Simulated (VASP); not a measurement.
```
Li2O
1.0
    0.00000     2.29540     2.29540
    2.29540     0.00000     2.29540
    2.29540     2.29540     0.00000
Li O
2 1
Direct
  0.25000   0.25000   0.25000
  0.75000   0.75000   0.75000
  0.00000   0.00000   0.00000
```

Method: PBEsol GGA, VASP's PBE PAW potentials (set 64) (plane waves; VASP 6.6.1). Numerical set-up: 600 eV cut-off, 8×8×8 Γ-centred mesh, Gaussian smearing of 0.050 eV, potentials Li_sv O.

Each row applies one change to this cell, which was relaxed at other settings and keeps the small stress of the first row; at a fixed cut-off the stress holds a Pulay part, so it need not integrate to ΔE exactly. Stress is in GPa, positive when the cell is compressed; gaps are those on the k-mesh, and 0.00 means metallic.

```json
[
 {"change": "none", "ΔE (meV/atom)": "0.0", "σxx": "-0.56", "σyy": "-0.56", "σzz": "-0.56", "largest shear component, with its sign (GPa)": "0.00", "largest force (eV/Å)": "0.000", "gap (eV)": "4.85"},
 {"change": "shear strain γ_yz = +3.0 % with the ions relaxed", "ΔE (meV/atom)": "1.3", "σxx": "-0.51", "σyy": "-0.46", "σzz": "-0.46", "largest shear component, with its sign (GPa)": "-1.78", "largest force (eV/Å)": "0.009", "gap (eV)": "4.81"},
 {"change": "biaxial strain of -1.5 % in the xy plane", "ΔE (meV/atom)": "…", "σxx": "…", "σyy": "…", "σzz": "…", "largest shear component, with its sign (GPa)": "…", "largest force (eV/Å)": "…", "gap (eV)": "…"},
 {"change": "shear strain γ_xy = +4.0 % with the ions relaxed", "ΔE (meV/atom)": "…", "σxx": "…", "σyy": "…", "σzz": "…", "largest shear component, with its sign (GPa)": "…", "largest force (eV/Å)": "…", "gap (eV)": "…"},
 {"change": "shear strain γ_yz = -3.0 %", "ΔE (meV/atom)": "1.3", "σxx": "-0.51", "σyy": "-0.46", "σzz": "-0.46", "largest shear component, with its sign (GPa)": "1.78", "largest force (eV/Å)": "0.013", "gap (eV)": "4.81"},
 {"change": "shear strain γ_xz = +2.0 %", "ΔE (meV/atom)": "0.6", "σxx": "-0.52", "σyy": "-0.54", "σzz": "-0.52", "largest shear component, with its sign (GPa)": "-1.19", "largest force (eV/Å)": "0.009", "gap (eV)": "4.83"}
]
```

Task: Complete the blanks.

Result: 
- shear strain γ_xy = +4.0 % with the ions relaxed, ΔE (meV/atom): 2.4
- shear strain γ_xy = +4.0 % with the ions relaxed, σxx: -0.39
- shear strain γ_xy = +4.0 % with the ions relaxed, σyy: -0.39
- shear strain γ_xy = +4.0 % with the ions relaxed, σzz: -0.48
- shear strain γ_xy = +4.0 % with the ions relaxed, largest shear component, with its sign (GPa): -2.36
- shear strain γ_xy = +4.0 % with the ions relaxed, largest force (eV/Å): 0.000
- shear strain γ_xy = +4.0 % with the ions relaxed, gap (eV): 4.79
- biaxial strain of -1.5 % in the xy plane, ΔE (meV/atom): 2.8
- biaxial strain of -1.5 % in the xy plane, σxx: 3.08
- biaxial strain of -1.5 % in the xy plane, σyy: 3.08
- biaxial strain of -1.5 % in the xy plane, σzz: 0.14
- biaxial strain of -1.5 % in the xy plane, largest shear component, with its sign (GPa): 0.00
- biaxial strain of -1.5 % in the xy plane, largest force (eV/Å): 0.000
- biaxial strain of -1.5 % in the xy plane, gap (eV): 4.87

Failed runs are left out, and for metals the shear rows, which the mesh's noise covers.

The compound is Li2O in the antifluorite structure.
